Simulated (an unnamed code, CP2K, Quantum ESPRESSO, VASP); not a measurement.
# One structure in several programs: LaAlNi₄ (P1, 6 atoms in the cell)

Self-consistent single point.

```yaml
crystal:
  lattice:
    - [2.57526, -4.22438, 0.00000]
    - [2.57526, 4.22438, 0.00000]
    - [0.00000, 0.00000, 4.02643]
  atoms:
    - { symbol: La, position: [0.49993, 0.50158, 0.99570] }
    - { symbol: Al, position: [0.00249, 0.99950, 0.50982] }
    - { symbol: Ni, position: [0.17181, 0.84093, 0.00498] }
    - { symbol: Ni, position: [0.82534, 0.17094, 0.99578] }
    - { symbol: Ni, position: [0.00337, 0.49930, 0.50045] }
    - { symbol: Ni, position: [0.49706, 0.98776, 0.49328] }
```

Shared settings, as the unnamed code writes them: kpoints.mp_grid.grid = 4 4 4; scf.occupations.method = gaussian; scf.occupations.width = 0.2 eV. Potentials and cutoffs stand in the table.

| code | model | pressure (GPa) | largest force (eV/Å) | cutoff |
|---|---|---|---|---|
| Quantum ESPRESSO | LDA (PZ), GBRV 1.5 ultrasoft (LDA) pseudopotentials | -6.46 | 0.398 | 50 Ry |
| VASP | LDA (PZ), VASP's LDA PAW potentials (set 64) | -6.68 | 0.398 | 300 eV |
| CP2K | LDA (Pade form), GPW, DZVP-MOLOPT-SR-GTH basis, GTH-PADE potentials (GTH_POTENTIALS) | -6.97 | 0.390 | grid 600 Ry |
| unnamed code | LDA (PW92), PAW files made with PBE | -6.70 | 0.394 | default |

Size of the force on each atom (eV/Å): Sizes of forces hide their directions.

```csv
code,La1,Al2,Ni3,Ni4,Ni5,Ni6
Quantum ESPRESSO,0.120,0.398,0.299,0.230,0.075,0.294
VASP,0.120,0.398,0.298,0.224,0.073,0.287
CP2K,0.123,0.390,0.266,0.262,0.077,0.295
```

On the unnamed code's run: spin polarisation is off.

The spread over the programs that give each value: pressure within 0.51 GPa; largest force within 0.008 eV/Å.

CP2K uses small atom-centred bases, whose incompleteness enters pressures, forces and empty levels differently from a plane-wave cutoff. The unnamed code's pressure is given at a fixed set of plane waves, as the other plane-wave codes print theirs; with its correction for the finite basis it is -6.63 GPa. The same LDA comes in different parametrisations, which differ slightly.

The shared mesh is coarse (it stands for a supercell whose shortest vector is 16 Å), so the values are not converged in it.

VASP's run is marked for a possible Pulay error in its stress at this cutoff; no cutoff test was made.

The starting cell comes from a database of computed structures (which also holds hypothetical and non-ambient phases and stackings), without a prior relaxation at this level. Its atoms were displaced at random from the sites of space group no. 65.

Keys are those of the unnamed code.
